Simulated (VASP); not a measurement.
These are PBE GGA, VASP's PBE PAW potentials (set 64) (plane waves; VASP) values and carry that method's errors.

VASP ran on this input.

File POSCAR:
```
Al3Sc(111) slab
1
    5.8081522746     0.0000000000     0.0000000000
   -2.9040761373     5.0300071042     0.0000000000
    0.0000000000     0.0000000000    24.5102215711
Sc Al
4 12
Direct
  0.0000000000   0.0000000000   0.3548870000
  0.3333330000   0.6666670000   0.4516290000
  0.6666670000   0.3333330000   0.5483710000
  0.0000000000   0.0000000000   0.6451130000
  0.5000000000   0.5000000000   0.3548870000
  0.5000000000   1.0000000000   0.3548870000
  0.0000000000   0.5000000000   0.3548870000
  0.8333330000   0.1666670000   0.4516290000
  0.8333330000   0.6666670000   0.4516290000
  0.3333330000   0.1666670000   0.4516290000
  0.1666670000   0.8333330000   0.5483710000
  0.1666670000   0.3333330000   0.5483710000
  0.6666670000   0.8333330000   0.5483710000
  0.5000000000   0.5000000000   0.6451130000
  0.5000000000   0.0000000000   0.6451130000
  1.0000000000   0.5000000000   0.6451130000
```

### KPOINTS
```
Automatic mesh
0
Gamma
6 6 1
0 0 0
```

**INCAR**
```
SIGMA = 0.1
LASPH = .True.
PREC = Normal
NELMIN = 4
SYSTEM = Al3Sc(111) slab
NSW = 50
EDIFF = 1E-5   ! SCF stop (eV)
EDIFFG = -0.03   ! ionic stop
GGA = PE   ! PBE
LWAVE = .True.
LREAL = .False.   ! projection in real space or not
ISMEAR = 1   ! Methfessel-Paxton
ENCUT = 400   ! plane-wave cut-off (eV)
LMAXMIX = 4   ! l cut-off of mixed one-centre charges
IBRION = 2
ALGO = Normal
NELM = 100
DIPOL = 0.5 0.5 0.5
LDIPOL = .True.
ISIF = 2   ! forces and stress, cell fixed
IDIPOL = 3
LCHARG = .False.
```

POTCAR, in this order: Sc_sv Al (PBE.64 set). Program: vasp_std.

Output of the run:

**OSZICAR**
```
...
DAV:   1     0.772164415914E+03    0.77216E+03   -0.29027E+04   902   0.104E+03
DAV:   2    -0.295507038749E+02   -0.80172E+03   -0.78856E+03  1054   0.477E+02
DAV:   3    -0.775194064870E+02   -0.47969E+02   -0.46041E+02  1068   0.145E+02
DAV:   4    -0.793965825023E+02   -0.18772E+01   -0.18185E+01  1108   0.240E+01
DAV:   5    -0.794807267311E+02   -0.84144E-01   -0.83393E-01  1164   0.486E+00    0.164E+01
DAV:   6    -0.733968794119E+02    0.60838E+01   -0.36053E+01  1036   0.322E+01    0.605E+00
DAV:   7    -0.730223367988E+02    0.37454E+00   -0.84062E+00  1124   0.186E+01    0.398E+00
DAV:   8    -0.725391286997E+02    0.48321E+00   -0.22980E+00  1028   0.980E+00    0.213E+00
DAV:   9    -0.724609799249E+02    0.78149E-01   -0.46605E-01  1076   0.307E+00    0.907E-01
DAV:  10    -0.724503974889E+02    0.10582E-01   -0.92025E-02  1068   0.168E+00    0.469E-01
DAV:  11    -0.724453414197E+02    0.50561E-02   -0.13475E-02  1068   0.556E-01    0.222E-01
DAV:  12    -0.724431321493E+02    0.22093E-02   -0.77817E-03  1028   0.521E-01    0.890E-02
DAV:  13    -0.724438485390E+02   -0.71639E-03   -0.40600E-03   900   0.212E-01    0.540E-02
DAV:  14    -0.724455121141E+02   -0.16636E-02   -0.15846E-03   916   0.165E-01    0.391E-02
DAV:  15    -0.724466225542E+02   -0.11104E-02   -0.43895E-04   924   0.112E-01    0.162E-02
DAV:  16    -0.724470002153E+02   -0.37766E-03   -0.68453E-05   740   0.366E-02    0.947E-03
DAV:  17    -0.724473258874E+02   -0.32567E-03   -0.40655E-05   628   0.238E-02    0.541E-03
DAV:  18    -0.724473868341E+02   -0.60947E-04   -0.34005E-05   604   0.161E-02    0.417E-03
DAV:  19    -0.724474783299E+02   -0.91496E-04   -0.14022E-05   588   0.145E-02    0.297E-03
DAV:  20    -0.724475972337E+02   -0.11890E-03   -0.93344E-06   604   0.981E-03    0.211E-03
DAV:  21    -0.724476742706E+02   -0.77037E-04   -0.67688E-06   556   0.963E-03    0.155E-03
DAV:  22    -0.724477038089E+02   -0.29538E-04   -0.20621E-06   532   0.639E-03    0.942E-04
DAV:  23    -0.724477131007E+02   -0.92918E-05   -0.68649E-07   484   0.495E-03
   1 F= -.72447713E+02 E0= -.72447617E+02  d E =-.724477E+02
       N       E                     dE             d eps       ncg     rms          rms(c)
DAV:   1    -0.724929971805E+02   -0.45293E-01   -0.13947E+01   798   0.423E+01    0.475E-01
DAV:   2    -0.725469118540E+02   -0.53915E-01   -0.59361E-01   961   0.494E+00    0.266E-01
DAV:   3    -0.725465144750E+02    0.39738E-03   -0.17006E-02  1124   0.973E-01    0.159E-01
DAV:   4    -0.725463638721E+02    0.15060E-03   -0.24296E-03  1083   0.288E-01    0.113E-01
DAV:   5    -0.725462846212E+02    0.79251E-04   -0.10217E-03  1076   0.199E-01    0.284E-02
DAV:   6    -0.725463025776E+02   -0.17956E-04   -0.15550E-04   852   0.743E-02    0.116E-02
DAV:   7    -0.725463059061E+02   -0.33285E-05   -0.11906E-05   540   0.263E-02
   2 F= -.72546306E+02 E0= -.72545929E+02  d E =-.985928E-01
       N       E                     dE             d eps       ncg     rms          rms(c)
DAV:   1    -0.724915090128E+02    0.54794E-01   -0.27486E+01   798   0.593E+01    0.666E-01
DAV:   2    -0.725987565013E+02   -0.10725E+00   -0.11708E+00   897   0.701E+00    0.290E-01
DAV:   3    -0.726001173944E+02   -0.13609E-02   -0.42313E-02  1116   0.134E+00    0.197E-01
DAV:   4    -0.725998578453E+02    0.25955E-03   -0.40953E-03  1028   0.376E-01    0.135E-01
DAV:   5    -0.725997981271E+02    0.59718E-04   -0.14072E-03  1116   0.234E-01    0.351E-02
DAV:   6    -0.725998238538E+02   -0.25727E-04   -0.23176E-04   988   0.107E-01    0.174E-02
DAV:   7    -0.725998289643E+02   -0.51105E-05   -0.19112E-05   604   0.368E-02
   3 F= -.72599829E+02 E0= -.72599943E+02  d E =-.152116E+00
       N       E                     dE             d eps       ncg     rms          rms(c)
DAV:   1    -0.726240385494E+02   -0.24215E-01   -0.15218E+00   798   0.143E+01    0.248E-01
DAV:   2    -0.726289865296E+02   -0.49480E-02   -0.69743E-02   972   0.181E+00    0.190E-01
DAV:   3    -0.726289956470E+02   -0.91174E-05   -0.39248E-03  1060   0.531E-01    0.855E-02
DAV:   4    -0.726290072298E+02   -0.11583E-04   -0.52193E-04  1004   0.134E-01    0.525E-02
DAV:   5    -0.726290246578E+02   -0.17428E-04   -0.10455E-04   932   0.723E-02    0.165E-02
DAV:   6    -0.726290328457E+02   -0.81879E-05   -0.10512E-05   516   0.244E-02
   4 F= -.72629033E+02 E0= -.72629405E+02  d E =-.292039E-01
       N       E                     dE             d eps       ncg     rms          rms(c)
DAV:   1    -0.726288096591E+02    0.21500E-03   -0.69793E+00   798   0.306E+01    0.540E-01
DAV:   2    -0.726526090776E+02   -0.23799E-01   -0.31623E-01   954   0.383E+00    0.377E-01
DAV:   3    -0.726534767372E+02   -0.86766E-03   -0.20218E-02  1092   0.100E+00    0.178E-01
DAV:   4    -0.726534830146E+02   -0.62773E-05   -0.18701E-03  1004   0.278E-01    0.117E-01
DAV:   5    -0.726535423226E+02   -0.59308E-04   -0.57278E-04  1156   0.189E-01    0.351E-02
DAV:   6    -0.726535693221E+02   -0.26999E-04   -0.79801E-05   868   0.685E-02    0.127E-02
DAV:   7    -0.726535764450E+02   -0.71229E-05   -0.10345E-05   516   0.285E-02
   5 F= -.72653576E+02 E0= -.72653690E+02  d E =-.537475E-01
       N       E                     dE             d eps       ncg     rms          rms(c)
DAV:   1    -0.726579069215E+02   -0.43376E-02   -0.31215E+00   798   0.187E+01    0.207E-01
DAV:   2    -0.726707860232E+02   -0.12879E-01   -0.13711E-01   925   0.237E+00    0.149E-01
DAV:   3    -0.726705822785E+02    0.20374E-03   -0.37806E-03  1132   0.423E-01    0.116E-01
DAV:   4    -0.726706013914E+02   -0.19113E-04   -0.64701E-04  1108   0.189E-01    0.803E-02
DAV:   5    -0.726705609147E+02    0.40477E-04   -0.40326E-04  1036   0.150E-01    0.249E-02
DAV:   6    -0.726705773795E+02   -0.16465E-04   -0.64132E-05   780   0.556E-02    0.154E-02
DAV:   7    -0.726705855856E+02   -0.82060E-05   -0.85283E-06   460   0.293E-02
   6 F= -.72670586E+02 E0= -.72670596E+02  d E =-.170091E-01
       N       E                     dE             d eps       ncg     rms          rms(c)
DAV:   1    -0.726628040141E+02    0.77734E-02   -0.34963E+00   799   0.199E+01    0.219E-01
DAV:   2    -0.726771339399E+02   -0.14330E-01   -0.15228E-01   907   0.251E+00    0.156E-01
DAV:   3    -0.726770001378E+02    0.13380E-03   -0.47514E-03  1140   0.455E-01    0.121E-01
DAV:   4    -0.726770268214E+02   -0.26684E-04   -0.75303E-04  1124   0.210E-01    0.844E-02
DAV:   5    -0.726769711594E+02    0.55662E-04   -0.45576E-04  1076   0.164E-01    0.273E-02
DAV:   6    -0.726769890292E+02   -0.17870E-04   -0.76110E-05   796   0.576E-02    0.170E-02
DAV:   7    -0.726769978944E+02   -0.88652E-05   -0.10021E-05   444   0.327E-02
   7 F= -.72676998E+02 E0= -.72676949E+02  d E =-.234214E-01
       N       E                     dE             d eps       ncg     rms          rms(c)
DAV:   1    -0.726748267698E+02    0.21623E-02   -0.14157E+00   798   0.136E+01    0.118E-01
DAV:   2    -0.726802515020E+02   -0.54247E-02   -0.57258E-02   914   0.150E+00    0.770E-02
DAV:   3    -0.726803079113E+02   -0.56409E-04   -0.13774E-03  1076   0.230E-01    0.609E-02
DAV:   4    -0.726803104023E+02   -0.24911E-05   -0.15320E-04  1044   0.974E-02    0.324E-02
DAV:   5    -0.726803149651E+02   -0.45627E-05   -0.71361E-05   812   0.633E-02
   8 F= -.72680315E+02 E0= -.72680015E+02  d E =-.331707E-02
       N       E                     dE             d eps       ncg     rms          rms(c)
DAV:   1    -0.726791971890E+02    0.11132E-02   -0.40377E-01   798   0.724E+00    0.662E-02
DAV:   2    -0.726807557997E+02   -0.15586E-02   -0.16500E-02   928   0.795E-01    0.383E-02
DAV:   3    -0.726807629066E+02   -0.71069E-05   -0.34445E-04  1132   0.124E-01    0.293E-02
DAV:   4    -0.726807713212E+02   -0.84146E-05   -0.52008E-05   780   0.610E-02
   9 F= -.72680771E+02 E0= -.72680297E+02  d E =-.377343E-02
```

File OUTCAR:
```
------------------------ aborting loop because EDIFF is reached ----------------------------------------
  FORCE on cell =-STRESS in cart. coord.  units (eV):
  Direction    XX          YY          ZZ          XY          YZ          ZX
  --------------------------------------------------------------------------------------
  Total       -5.8752587     -5.8752579      0.0807331      0.0000000      0.0000000      0.0000000
  in kB      -13.1457008    -13.1456992      0.1806376      0.0000000      0.0000000      0.0000000
  external PRESSURE =      -8.7035874 kB  Pullay stress =       0.0000000 kB
  volume of cell :      716.07
      direct lattice vectors                 reciprocal lattice vectors
     5.808152275  0.000000000  0.000000000     0.172171795  0.099403438  0.000000000
    -2.904076137  5.030007104  0.000000000     0.000000000  0.198806876  0.000000000
     0.000000000  0.000000000 24.510221571     0.000000000  0.000000000  0.040799305
 POSITION                                       TOTAL-FORCE (eV/Angst)
 -----------------------------------------------------------------------------------
      0.00000      0.00000      8.71118        -0.000000     -0.000000     -0.011043
     -0.00000      3.35334     11.11491        -0.000000     -0.000000      0.016903
      2.90408      1.67667     13.39532        -0.000000     -0.000000     -0.016903
      0.00000      0.00000     15.79904        -0.000000     -0.000000      0.011043
      1.46480      2.50764      8.55858        -0.002461      0.001421     -0.003527
      2.90408      0.01473      8.55858        -0.000000     -0.002841     -0.003527
      4.34336      2.50764      8.55858         0.002461      0.001421     -0.003527
      4.33301      0.85167     11.02010        -0.004044      0.002335     -0.007383
      2.90407      3.32667     11.02010        -0.000000     -0.004670     -0.007383
      1.47513      0.85167     11.02010         0.004044      0.002335     -0.007383
     -1.42894      4.17834     13.49012         0.004044     -0.002335      0.007383
      0.00000      1.70334     13.49012        -0.000000      0.004670      0.007383
      1.42894      4.17834     13.49012        -0.004044     -0.002335      0.007383
      1.43928      2.52237     15.95164         0.002461     -0.001421      0.003527
      0.00000      5.01527     15.95164        -0.000000      0.002841      0.003527
     -1.43928      2.52237     15.95164        -0.002461     -0.001421      0.003527
 -----------------------------------------------------------------------------------
    total drift:                                0.000000     -0.000000      0.000000
  FREE ENERGIE OF THE ION-ELECTRON SYSTEM (eV)
  ---------------------------------------------------
  free  energy   TOTEN  =       -72.6807713212 eV

  energy  without entropy=      -72.6793497881  energy(sigma->0) =      -72.68029748

 reached required accuracy - stopping structural energy minimisation
```
(Selected blocks of OUTCAR.)

**CONTCAR**
```
Al3Sc(111) slab
   1.00000000000000
     5.8081522746000003    0.0000000000000000    0.0000000000000000
    -2.9040761373000001    5.0300071042000001    0.0000000000000000
     0.0000000000000000    0.0000000000000000   24.5102215711000007
  Sc              Al
     4    12
Direct
     0.0000000000000000    0.0000000000000000    0.3554099797089649
     0.3333330000000032    0.6666669999999968    0.4534804340692086
     0.6666669999999968    0.3333330000000032    0.5465195659307913
     0.0000000000000000    0.0000000000000000    0.6445900202910350
     0.5014644504550183    0.4985355495449816    0.3491840490873480
     0.5014644504550183    0.0029289009100367    0.3491840490873480
     0.9970710990899633    0.4985355495449816    0.3491840490873480
     0.8306818070683957    0.1693181929316043    0.4496123322658175
     0.8306818070683957    0.6613646141367818    0.4496123322658175
     0.3386353858632182    0.1693181929316043    0.4496123322658175
     0.1693181929316043    0.8306818070683957    0.5503876677341825
     0.1693181929316043    0.3386353858632182    0.5503876677341825
     0.6613646141367818    0.8306818070683957    0.5503876677341825
     0.4985355495449816    0.5014644504550183    0.6508159509126520
     0.4985355495449816    0.9970710990899633    0.6508159509126520
     0.0029289009100367    0.5014644504550183    0.6508159509126520
```

### OUTCAR
```
 val. band max:        0.0959233260   @ k =   0.3333   0.0000   0.0000

 cond. band min:       0.1282195691   @ k =   0.0000   0.0000   0.0000


 Fermi energy:         0.1004595416

 k-point     1 :       0.0000    0.0000    0.0000
  band No.  band energies     occupation
      1     -48.9910      2.00000
      2     -48.9910      2.00000
      3     -48.9288      2.00000
      4     -48.9268      2.00000
      5     -27.7992      2.00000
      6     -27.7992      2.00000
      7     -27.6354      2.00000
      8     -27.6354      2.00000
      9     -27.6234      2.00000
     10     -27.6234      2.00000
     11     -27.6122      2.00000
     12     -27.6034      2.00000
     13     -27.6034      2.00000
     14     -27.6029      2.00000
     15     -27.6029      2.00000
     16     -27.6010      2.00000
     17      -9.0796      2.00000
     18      -8.1484      2.00000
     19      -6.7460      2.00000
     20      -5.2652      2.00000
     21      -4.1187      2.00000
     22      -4.1187      2.00000
     23      -3.7745      2.00000
     24      -3.7744      2.00000
     25      -3.4748      2.00000
     26      -3.0675      2.00000
     27      -3.0675      2.00000
     28      -3.0466      2.00000
     29      -2.5188      2.00000
     30      -2.4163      2.00000
     31      -2.4163      2.00000
     32      -2.0414      2.00000
     33      -1.8398      2.00000
     34      -1.8398      2.00000
     35      -1.7404      2.00000
     36      -1.1462      2.00000
     37      -1.1462      2.00000
     38      -0.9709      2.00000
     39       0.1282      0.54962
     40       0.1282      0.54947
     41       0.1684      0.09511
     42       0.1684      0.09508
     43       0.8389     -0.00000
     44       0.8696     -0.00000
     45       0.8696     -0.00000
     46       1.0036     -0.00000
     47       1.0036     -0.00000
     48       1.7741     -0.00000
     49       1.9676     -0.00000

 k-point     2 :       0.1667    0.0000    0.0000
...
```

The cell is a thin slab with vacuum, built from Al3Sc (L1_2): (111) face.
